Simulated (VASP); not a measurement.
OSZICAR of a VASP run on Sb₂Te₃ (tetradymite):

OSZICAR:
```
       N       E                     dE             d eps       ncg     rms          rms(c)
DAV:   1     0.113667621382E+03    0.11367E+03   -0.85208E+03  1152   0.988E+02
DAV:   2    -0.115647317354E+02   -0.12523E+03   -0.12339E+03  1536   0.170E+02
DAV:   3    -0.202252512471E+02   -0.86605E+01   -0.84076E+01  1388   0.477E+01
DAV:   4    -0.204359186515E+02   -0.21067E+00   -0.20991E+00  1650   0.785E+00
DAV:   5    -0.204393440248E+02   -0.34254E-02   -0.34234E-02  1534   0.100E+00    0.999E+00
DAV:   6    -0.203268191364E+02    0.11252E+00   -0.33181E-01  1348   0.241E+00    0.675E+00
DAV:   7    -0.203267098422E+02    0.10929E-03   -0.16979E-01  1472   0.202E+00    0.102E+00
DAV:   8    -0.203208371873E+02    0.58727E-02   -0.34956E-02  1504   0.109E+00    0.475E-01
DAV:   9    -0.203207581090E+02    0.79078E-04   -0.50725E-03  1330   0.333E-01    0.292E-01
DAV:  10    -0.203208139485E+02   -0.55839E-04   -0.38724E-04  1344   0.123E-01    0.103E-01
DAV:  11    -0.203207973689E+02    0.16580E-04   -0.13976E-04  1550   0.674E-02    0.201E-02
DAV:  12    -0.203207998548E+02   -0.24858E-05   -0.36096E-05  1658   0.308E-02    0.179E-02
DAV:  13    -0.203207999118E+02   -0.57080E-07   -0.28869E-06  1016   0.986E-03
   1 F= -.20320800E+02 E0= -.20320783E+02  d E =-.203208E+02
       N       E                     dE             d eps       ncg     rms          rms(c)
DAV:   1    -0.203209236922E+02   -0.12384E-03   -0.33829E-03  1200   0.286E-01    0.452E-02
DAV:   2    -0.203209221794E+02    0.15129E-05   -0.15258E-04  1368   0.647E-02    0.269E-02
DAV:   3    -0.203209184080E+02    0.37714E-05   -0.60122E-06  1528   0.130E-02    0.177E-02
DAV:   4    -0.203209156884E+02    0.27196E-05   -0.56355E-06  1320   0.112E-02    0.293E-03
DAV:   5    -0.203209157312E+02   -0.42880E-07   -0.44885E-07   668   0.356E-03
   2 F= -.20320916E+02 E0= -.20320898E+02  d E =-.115819E-03
```

**Question.** Which electronic solver shows in the log?

**Answer.** It is blocked Davidson (ALGO = Normal, or the opening steps of other solvers). The INCAR had ALGO = Normal.

**Question.** Can the final energy be trusted as converged?

**Answer.** The calculation finished and met its thresholds. It stopped with EDIFF = 1E-6, NELM = 100, NSW = 60 and EDIFFG = -0.02 after 2 ionic steps (PBEsol GGA, plane waves, VASP's PBE PAW potentials (set 64)). Without a dispersion term in the relaxation, distances and binding between the weakly bound layers, chains or molecules are unreliable, and so is what depends on them.

The compound is Sb2Te3 in the tetradymite structure. This run relaxes it. Symmetry was kept, so distortions that lower it aren't found. The start is the result of an earlier pass.
